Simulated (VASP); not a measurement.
A cell of Te (trig) near equilibrium:

```yaml
crystal:
  lattice:
    - [2.26716, -3.92683, 0.00000]
    - [2.26716, 3.92683, 0.00000]
    - [0.00000, 0.00000, 5.95660]
  atoms:
    - { symbol: Te, position: [0.00000, 0.26630, 0.66667] }
    - { symbol: Te, position: [0.73370, 0.73370, 0.00000] }
    - { symbol: Te, position: [0.26630, 0.00000, 0.33333] }
```

Calculation: PBE GGA, VASP's PBE PAW potentials (set 64) (plane waves; VASP 6.6.1).

Unless said otherwise, spin-orbit coupling is left out, though it shifts the bands of the heavy elements here.

```tsv
run	ΔE (meV/atom)	σxx	σyy	σzz	largest shear component, with its sign (GPa)	largest force (eV/Å)	gap (eV)
as it is	0.0	-0.01	-0.01	-0.07	0.00	0.016	0.23
after one change	1.0	0.06	0.56	0.27	0.26	0.007	0.16
```
Stress is in GPa, positive when the cell is compressed; gaps are those on the k-mesh, and 0.00 means metallic.

### Question
What was changed between the two runs?
A) atom 2 (Te) moved by -0.150 Å along z
B) uniaxial strain of -2.0 % along y with the ions relaxed
C) atom 2 (Te) moved by -0.100 Å along z
D) atom 2 (Te) moved by -0.025 Å along x

### Answer
B, uniaxial strain of -2.0 % along y with the ions relaxed

The compound is Te in the trig structure.
